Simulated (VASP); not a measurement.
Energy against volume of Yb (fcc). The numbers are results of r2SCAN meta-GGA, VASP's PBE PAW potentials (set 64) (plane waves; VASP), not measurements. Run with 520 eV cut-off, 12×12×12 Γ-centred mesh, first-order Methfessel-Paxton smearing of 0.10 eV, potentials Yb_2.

The potential is for divalent Yb: the filled 4f shell is frozen in the core, so it can't take part in the bonding.

```
V (Å³/atom)  E (eV/atom)
-----------  -----------
36.665         -33.44791
37.835         -33.45364
39.005         -33.45509
40.175         -33.45288
```

Fit these four points and predict the energy of the run at 41.346 Å³/atom.

A cubic in V^(−2/3), the third-order Birch-Murnaghan form, passes through the four points with V0 = 38.85 Å³/atom and B0 = 17 GPa, and gives -33.4475 eV/atom there. The run gave -33.4477 eV/atom, -0.2 meV/atom from the fit; all five points give B0 = 17 GPa.

The fitted equilibrium volume is 6 % below that of the starting fcc cell.
